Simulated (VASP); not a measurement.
# KPb (Fm-3m) in VASP: further runs

Runs on KPb. Level: r2SCAN. Tasks: single point, relaxation of cell and atoms.

Everything below comes from runs of VASP 6.6.1. Logs are shortened: lines on timing, memory, paths and dates and some standing lists are left out, and cuts for length are marked.

## (1) The cell of the first run

Symmetry: Fm-3m, No. 225, cubic system. The conventional cell has a = 7.079 Å, b = 7.079 Å, c = 7.079 Å, α = 90.00°, β = 90.00°, γ = 90.00°. K (site symmetry m-3m) has 6 Pb at 3.54 Å within 4.7 Å. Pb (site symmetry m-3m) has 6 K at 3.54 Å within 4.7 Å.

## (2) Single point, r2SCAN

The input, POSCAR:

```
KPb
1.0
    0.0000000000      3.5393344984      3.5393344984
    3.5393344984      0.0000000000      3.5393344984
    3.5393344984      3.5393344984      0.0000000000
K Pb
1 1
Direct
    0.0000000000      0.0000000000      0.0000000000
    0.5000000000      0.5000000000      0.5000000000
```

The input, INCAR.step1:

```
SYSTEM = KPb
  PREC = Accurate
  ENCUT = 520
  ISMEAR = 0
  SIGMA = 0.1
  LREAL = .False.
  LASPH = .True.
  NELM = 80
  NBANDS = 18
  GGA = PE
  ALGO = Normal
  EDIFF = 1E-4
  LWAVE = .True.
  LCHARG = .False.
```

The input, INCAR.step2:

```
SYSTEM = KPb
  PREC = Accurate
  ENCUT = 520
  EDIFF = 1E-7
  ISMEAR = 0
  SIGMA = 0.1
  LREAL = .False.
  LASPH = .True.
  NELM = 80
  ALGO = Normal
  ISIF = 2
  LWAVE = .False.
  LCHARG = .True.
  METAGGA = R2SCAN
  LMIXTAU = .True.
  LELF = .True.
  LVHAR = .True.
  NBANDS = 18
  ISTART = 1
```

The input, KPOINTS:

```
regular mesh
0
Gamma
  4 4 4
  0 0 0
```

Potentials or basis: VASP PAW PBE potentials, release 64 (K_sv, Pb_d).

Run with:

```console
> cat potpaw_PBE.64/K_sv/POTCAR potpaw_PBE.64/Pb_d/POTCAR > POTCAR
> cp INCAR.step1 INCAR
> mpirun -np 1 vasp_std > vasp.out
> cp INCAR.step2 INCAR
> mpirun -np 1 vasp_std > vasp.out
```

OUTCAR:

```text
SYSTEM = KPb
   PREC = Accurate
   ENCUT = 520
   EDIFF = 1E-7
   ISMEAR = 0
   LREAL = .False.
   LASPH = .True.
   NELM = 80
   ISIF = 2
   METAGGA = R2SCAN
   ISTART = 1

 ion  position               nearest neighbor table
   1  0.000  0.000  0.000-   2 3.54   2 3.54   2 3.54   2 3.54   2 3.54   2 3.54
   2  0.500  0.500  0.500-   1 3.54   1 3.54   1 3.54   1 3.54   1 3.54   1 3.54

  LATTYP: Found a face centered cubic cell.
 ALAT       =     7.0786689968

  Lattice vectors:

 A1 = (   0.0000000000,   3.5393344984,   3.5393344984)
 A2 = (   3.5393344984,   0.0000000000,   3.5393344984)
 A3 = (   3.5393344984,   3.5393344984,   0.0000000000)

Analysis of symmetry for initial positions (statically):
=====================================================================
 Subroutine PRICEL returns:
 Original cell was already a primitive cell.

 Routine SETGRP: Setting up the symmetry group for a
 face centered cubic supercell.

 Subroutine GETGRP returns: Found 48 space group operations
 (whereof 48 operations were pure point group operations)
 out of a pool of 48 trial point group operations.

The static configuration has the point symmetry O_h .

Analysis of symmetry for dynamics (positions and initial velocities):
=====================================================================
 Subroutine PRICEL returns:
 Original cell was already a primitive cell.

 Routine SETGRP: Setting up the symmetry group for a
 face centered cubic supercell.

 Subroutine GETGRP returns: Found 48 space group operations
 (whereof 48 operations were pure point group operations)
 out of a pool of 48 trial point group operations.

The dynamic configuration has the point symmetry O_h .

 Subroutine INISYM returns: Found 48 space group operations
 (whereof 48 operations are pure point group operations),
 and found     1 'primitive' translations

----------------------------------------------------------------------------------------

                                     Primitive cell

  volume of cell :      88.6737

  direct lattice vectors                    reciprocal lattice vectors
     0.000000000  3.539334498  3.539334498    -0.141269496  0.141269496  0.141269496
     3.539334498  0.000000000  3.539334498     0.141269496 -0.141269496  0.141269496
     3.539334498  3.539334498  0.000000000     0.141269496  0.141269496 -0.141269496

  length of vectors
[... 63 lines left out ...]
   ENCUT  =  520.0 eV  38.22 Ry    6.18 a.u.   9.31  9.31  9.31*2*pi/ulx,y,z
   NELM   =     80;   NELMIN=  2; NELMDL=  0     # of ELM steps
   EDIFF  = 0.1E-06   stopping-criterion for ELM
   LREAL  =      F    real-space projection
   EDIFFG = 0.1E-05   stopping-criterion for IOM
   NSW    =      0    number of steps for IOM
   IBRION =     -1    ionic relax: 0-MD 1-quasi-New 2-CG
   NFREE  =      0    steps in history (QN), initial steepest desc. (CG)
   ISIF   =      2    stress and relaxation
   ISYM   =      2    0-nonsym 1-usesym 2-fastsym
   POTIM  = 0.5000    time-step for ionic-motion
   TEBEG  =    0.0;   TEEND  =   0.0 temperature during run
   PSTRESS=    0.0 pullay stress
   NELECT =      23.0000    total number of electrons
   NUPDOWN=      -1.0000    fix difference up-down
   EMIN   =  10.00;   EMAX   =-10.00  energy-range for DOS
   EFERMI =   0.00;   METHOD = LEGACY
   ISMEAR =     0;   SIGMA  =   0.10  broadening in eV -4-tet -1-fermi 0-gaus
   EFERMI_NEDOS =   21; number of points for ismear=-14 and -15
   IALGO  =     38    algorithm
   IMIX   =      4    mixing-type and parameters
     AMIX     =   0.40;   BMIX     =  1.00
     AMIX_MAG =   1.60;   BMIX_MAG =  1.00
  volume/ion in A,a.u.               =      44.34       299.20
  Fermi-wavevector in a.u.,A,eV,Ry     =   1.044045  1.972959 14.830755  1.090030
  Thomas-Fermi vector in A             =   2.178780
   LORBIT       =      0    0 simple, 1 ext, 2 COOP (PROOUT), +10 PAW based schemes
   METAGGA = R2SCAN    functional components
   LHFCALC =     F    Hartree Fock is set to
   AEXX    =    0.0000 exact exchange contribution
   IVDW    =     0    specifies the selected vdW correction
   LEPSILON=     F    determine dielectric tensor
   LRPA    =     F    only Hartree local field effects (RPA)
 non-spin polarized calculation
 Gauss-broadening in eV      SIGMA  =   0.10
  energy-cutoff  :      520.00
  volume of cell :       88.67
 maximum number of plane-waves:      2421
 NGX is ok and might be reduce to    40
   NGX = 19   NGY = 19   NGZ = 19

 number of electron      22.9999999 magnetization

 Free energy of the ion-electron system (eV)
  ---------------------------------------------------
  ext. energy  EPLUGINS =         0.00000000
  ---------------------------------------------------
  free energy    TOTEN  =       -61.57853270 eV

  energy without entropy =      -61.54422303  energy(sigma->0) =      -61.56137787

 E-fermi :   1.6178     XC(G=0):  -8.1234

 val. band max:        1.6146643565   @ k =  -0.2500   0.5000   0.2500
 cond. band min:       2.1827826063   @ k =   0.5000   0.5000   0.0000
 fundamental gap:      0.5681182497
 Fermi energy:         1.6178480712

 k-point     1 :       0.0000    0.0000    0.0000
  band No.  band energies     occupation
      1     -30.3229      2.00000
      2     -15.8753      2.00000
      3     -15.8753      2.00000
      4     -15.8494      2.00000
      5     -15.8494      2.00000
      6     -15.8494      2.00000
[... 145 lines left out ...]
      5     -15.8465      2.00000
      6     -15.8392      2.00000
[... 10 lines left out ...]
     17       8.9557      0.00000
     18       9.4780      0.00000

------------------------ aborting loop because EDIFF is reached ----------------------------------------

  FORCE on cell =-STRESS in cart. coord.  units (eV):
  Direction    XX          YY          ZZ          XY          YZ          ZX
  --------------------------------------------------------------------------------------
  -------------------------------------------------------------------------------------
  Total        0.0419266      0.0419266      0.0419266     -0.0000000      0.0000000      0.0000000
  in kB        0.7575390      0.7575390      0.7575390     -0.0000000      0.0000000      0.0000000
  external PRESSURE =       0.7575390 kB  Pullay stress =       0.0000000 kB

 VOLUME and BASIS-vectors are now :
 -----------------------------------------------------------------------------
  energy-cutoff  :      520.00
  volume of cell :       88.67
      direct lattice vectors                 reciprocal lattice vectors
     0.000000000  3.539334498  3.539334498    -0.141269496  0.141269496  0.141269496
     3.539334498  0.000000000  3.539334498     0.141269496 -0.141269496  0.141269496
     3.539334498  3.539334498  0.000000000     0.141269496  0.141269496 -0.141269496

 POSITION                                       TOTAL-FORCE (eV/Angst)
 -----------------------------------------------------------------------------------
      0.00000      0.00000      0.00000        -0.000000     -0.000000     -0.000000
      3.53933      3.53933      3.53933         0.000000      0.000000      0.000000
 -----------------------------------------------------------------------------------
    total drift:                                0.000000     -0.000000      0.000000

  FREE ENERGIE OF THE ION-ELECTRON SYSTEM (eV)
  ---------------------------------------------------
  free  energy   TOTEN  =       -61.5785327011 eV

  energy  without entropy=      -61.5442230348  energy(sigma->0) =      -61.56137787
```

OUTCAR.step1:

```text
SYSTEM = KPb
   PREC = Accurate
   ENCUT = 520
   ISMEAR = 0
   LREAL = .False.
   LASPH = .True.
[... 371 lines left out ...]
      0.00000      0.00000      0.00000        -0.000000     -0.000000     -0.000000
      3.53933      3.53933      3.53933         0.000000      0.000000      0.000000
 -----------------------------------------------------------------------------------
    total drift:                                0.000000     -0.000000      0.000000

  FREE ENERGIE OF THE ION-ELECTRON SYSTEM (eV)
  ---------------------------------------------------
  free  energy   TOTEN  =        -3.8422200052 eV

  energy  without entropy=       -3.8079499025  energy(sigma->0) =       -3.82508495
```

Run time: 2.2 min. Hardware: 1 thread of AMD EPYC 9755, shared host; peak memory 0.23 GiB.

What came out:

```yaml
Free_energy: -61.5785 eV
Pressure: 0.1 GPa
Band_gap_on_the_k_mesh: zero (an odd number of electrons rules out a gap without spin polarisation)
```

Levels at points of the mesh, in eV from the Fermi level:
```csv
k point,band 8,band 9,band 10,band 11,band 12,band 13,band 14,band 15
"(0.00, 0.00, 0.00)",-14.68,-14.68,-8.86,1.69,1.69,1.69,3.27,4.88
"(0.50, 0.00, 0.00)",-14.67,-14.67,-8.28,-1.67,0.70,0.70,3.98,6.55
"(0.50, 0.50, 0.00)",-14.70,-14.70,-8.31,-1.15,0.56,0.56,2.91,4.67
```

Caveat: the k points lie up to 0.38 Å⁻¹ apart, too coarse for converged energies and pressures of a metal; the PAW data sets were made with another functional, which shifts forces and pressure a little; spin-orbit coupling is left out, which moves the levels of the heavy elements.

## (3) Relaxation of cell and atoms, r2SCAN

This run uses another cell than the first one, of 34.27 Å³/atom.

The input, POSCAR:

```
KPb
1.0
    0.0000000000      3.2481782390      3.2481782390
    3.2481782390      0.0000000000      3.2481782390
    3.2481782390      3.2481782390      0.0000000000
K Pb
1 1
Direct
    0.0000000000      0.0000000000      0.0000000000
    0.5000000000      0.5000000000      0.5000000000
```

The input, INCAR.step1:

```
PREC = Accurate
ENCUT = 600
ISMEAR = 0
SIGMA = 0.1
LREAL = F
LASPH = T
NELM = 100
GGA = PE
ALGO = Normal
EDIFF = 1E-4
LWAVE = T
LCHARG = F
```

The input, INCAR.step2:

```
PREC = Accurate
ENCUT = 600
EDIFF = 1E-7
ISMEAR = 0
SIGMA = 0.1
LREAL = F
LASPH = T
NELM = 100
ALGO = Normal
ISIF = 3
LWAVE = F
LCHARG = F
METAGGA = R2SCAN
LMIXTAU = T
IBRION = 2
NSW = 90
EDIFFG = -0.04
ISTART = 1
```

The input, KPOINTS:

```
Automatic mesh
0
Gamma
  4 4 4
```

Potentials or basis: VASP PAW PBE potentials, release 64 (K_sv, Pb_d).

Run with:

```console
> cat potpaw_PBE.64/K_sv/POTCAR potpaw_PBE.64/Pb_d/POTCAR > POTCAR
> cp INCAR.step1 INCAR
> mpirun -np 1 vasp_std > vasp.out
> cp INCAR.step2 INCAR
> mpirun -np 1 vasp_std > vasp.out
```

It took 8.9 min on 1 thread of AMD EPYC 9755, shared host; peak memory 0.24 GiB.

It converged, with:

```yaml
Free_energy: -61.5744 eV
Relaxed_volume: 44.47 Å³/atom
Relaxed_cell: a = 5.010 Å, b = 5.010 Å, c = 5.010 Å, α = 60.00°, β = 60.00°, γ = 60.00°
Space_group_after_relaxing_to_0.1_Å: Fm-3m (No. 225)
Energy_gained_by_relaxing: 149.9 meV/atom
Ionic_steps: 4
Pressure_after_relaxing: 0.0 GPa
Band_gap_on_the_k_mesh: zero (an odd number of electrons rules out a gap without spin polarisation)
```

The path:
| step | energy change (eV) | largest force (eV/Å) | pressure (GPa) | volume (Å³) |
| --- | --- | --- | --- | --- |
| 1 | 0.0000 | 0.0000 | 5.93 | 68.54 |
| 2 | -0.2729 | 0.0000 | 1.28 | 81.90 |
| 3 | -0.2976 | 0.0000 | 0.34 | 86.95 |
| 4 | -0.2999 | 0.0000 | 0.04 | 88.94 |

Final structure:
```xyz
2
Lattice="0.0000 3.5429 3.5429 3.5429 0.0000 3.5429 3.5429 3.5429 0.0000" Properties=species:S:1:pos:R:3 pbc="T T T"
K     3.5429    7.0858    3.5429
Pb    3.5429    3.5429    3.5429
```

Levels at points of the mesh, in eV from the Fermi level:
| k point | band 8 | band 9 | band 10 | band 11 | band 12 | band 13 | band 14 | band 15 |
| --- | --- | --- | --- | --- | --- | --- | --- | --- |
| (0.00, 0.00, 0.00) | -14.68 | -14.68 | -8.85 | 1.68 | 1.68 | 1.68 | 3.25 | 4.88 |
| (0.50, 0.00, 0.00) | -14.67 | -14.67 | -8.28 | -1.67 | 0.70 | 0.70 | 3.97 | 6.54 |
| (0.50, 0.50, 0.00) | -14.70 | -14.70 | -8.31 | -1.14 | 0.56 | 0.56 | 2.92 | 4.65 |

Caveat: the k points lie up to 0.38 Å⁻¹ apart in the final cell, too coarse for converged energies and pressures of a metal; the volume moved by over 15 % at a fixed basis, so the end points are rough; the PAW data sets were made with another functional, which shifts forces and pressure a little; spin-orbit coupling is left out, which moves the levels of the heavy elements.

## (4) Single point, r2SCAN

This run uses another cell than the first one, of 44.64 Å³/atom.

The input, POSCAR:

```
KPb
1.0
    0.0000000000      3.5473447635      3.5473447635
    3.5473447635      0.0000000000      3.5473447635
    3.5473447635      3.5473447635      0.0000000000
K Pb
1 1
Direct
    0.0000000000      0.0000000000      0.0000000000
    0.5000000000      0.5000000000      0.5000000000
```

The input, INCAR.step1:

```
PREC = Accurate ; ENCUT = 520
ISMEAR = 0 ; SIGMA = 0.1
LREAL = False ; LASPH = True
NELM = 100 ; NBANDS = 18
GGA = PE ; ALGO = Normal
EDIFF = 1E-4 ; LWAVE = True
LCHARG = False
```

The input, INCAR.step2:

```
PREC = Accurate ; ENCUT = 520
EDIFF = 1E-7 ; ISMEAR = 0
SIGMA = 0.1 ; LREAL = False
LASPH = True ; NELM = 100
ALGO = Normal ; ISIF = 2
LWAVE = False ; LCHARG = False
METAGGA = R2SCAN ; LMIXTAU = True
NBANDS = 18 ; ISTART = 1
```

The input, KPOINTS:

```
Automatic mesh
0
Gamma
  14 14 14
```

Run with:

```console
> cat potpaw_PBE.64/K_sv/POTCAR potpaw_PBE.64/Pb_d/POTCAR > POTCAR
> cp INCAR.step1 INCAR
> mpirun -np 1 vasp_std > vasp.out
> cp INCAR.step2 INCAR
> mpirun -np 1 vasp_std > vasp.out
```

Run time: 19 min. Hardware: 1 thread of AMD EPYC 9755, shared host; peak memory 0.34 GiB.

It converged, with:

```
Free energy            : -61.5759 eV
Pressure               : 0.0 GPa
Band gap on the k mesh : zero (an odd number of electrons rules out a gap without spin polarisation)
```

Levels at points of the mesh, in eV from the Fermi level:
```
           k point  band 9  band 10  band 11  band 12  band 13  band 14
(0.00, 0.00, 0.00)  -14.91    -9.07     1.45     1.45     1.45     3.01
(0.50, 0.00, 0.00)  -14.90    -8.50    -1.89     0.48     0.48     3.74
(0.50, 0.50, 0.00)  -14.93    -8.53    -1.36     0.33     0.33     2.70
```

Caveat: the PAW data sets were made with another functional, which shifts forces and pressure a little; spin-orbit coupling is left out, which moves the levels of the heavy elements.

## (5) The runs side by side

| task | cell | k mesh | cutoff (eV) | gap on the mesh (eV) | pressure (GPa) |
| --- | --- | --- | --- | --- | --- |
| single point | a = 5.005 Å, angles 60.0°, 2 atoms | 4 × 4 × 4 | 520 | none | 0.1 |
| relaxation of cell and atoms | relaxed from a = 4.594 Å, angles 60.0°, 2 atoms | 4 × 4 × 4 | 600 | none | 0.0 |
| single point | a = 5.017 Å, angles 60.0°, 2 atoms | 14 × 14 × 14 | 520 | none | 0.0 |

Alike in all rows: level r2SCAN; potentials or basis VASP PAW PBE potentials, release 64 (K_sv, Pb_d); no spin polarisation; smearing gaussian 0.1 eV.

Caveats: some runs use coarse meshes; the PAW data sets were made with another functional, which shifts forces and pressure a little; spin-orbit coupling is left out, which moves the levels of the heavy elements; the volume moved by over 15 % at a fixed basis, so the end points are rough (at least some runs).

Absolute energies hang on the potentials; compare differences alone.

The gap in the log of VASP goes by the Fermi energy; the results here count the filled bands.